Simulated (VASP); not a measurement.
Computed with PBE GGA with spin-orbit coupling, VASP's PBE PAW potentials (set 64) (plane waves; VASP).

The input files of a VASP run:

**POSCAR**
```
TlBr
1
    4.0458801400     0.0000000000     0.0000000000
    0.0000000000     4.0458801400     0.0000000000
    0.0000000000     0.0000000000     4.0458801400
Tl Br
1 1
Direct
  0.0000000000   0.0000000000   0.0000000000
  0.5000000000   0.5000000000   0.5000000000
```

File KPOINTS:
```
Automatic mesh
0
Gamma
6 6 6
0 0 0
```

**INCAR**
```
ALGO = Normal
EDIFF = 1E-6
ENCUT = 400
GGA = PE
GGA_COMPAT = .FALSE.
ISMEAR = 0
LASPH = .TRUE.
LCHARG = .FALSE.
LMAXMIX = 4
LREAL = .FALSE.
LSORBIT = .TRUE.
LWAVE = .TRUE.
MAGMOM = 0 0 0 0 0 0
NELM = 100
PREC = Accurate
SIGMA = 0.05
SYSTEM = TlBr
```

POTCAR, in this order: Tl_d Br (PBE.64 set). Program: vasp_ncl.

**Question.** What will the output report for the number of irreducible k-points (NKPTS), largest plane-wave count, number of space-group operations, FFT grid (NGX, NGY, NGZ)?

**Answer.** 
* **number of irreducible k-points (NKPTS)**: 20
* **largest plane-wave count**: 2456
* **number of space-group operations**: 48
* **FFT grid (NGX, NGY, NGZ)**: 28 × 28 × 28

The structure comes from a computed database's TlBr entry (Pm-3m); how it stands against other phases isn't given here. It was relaxed first.
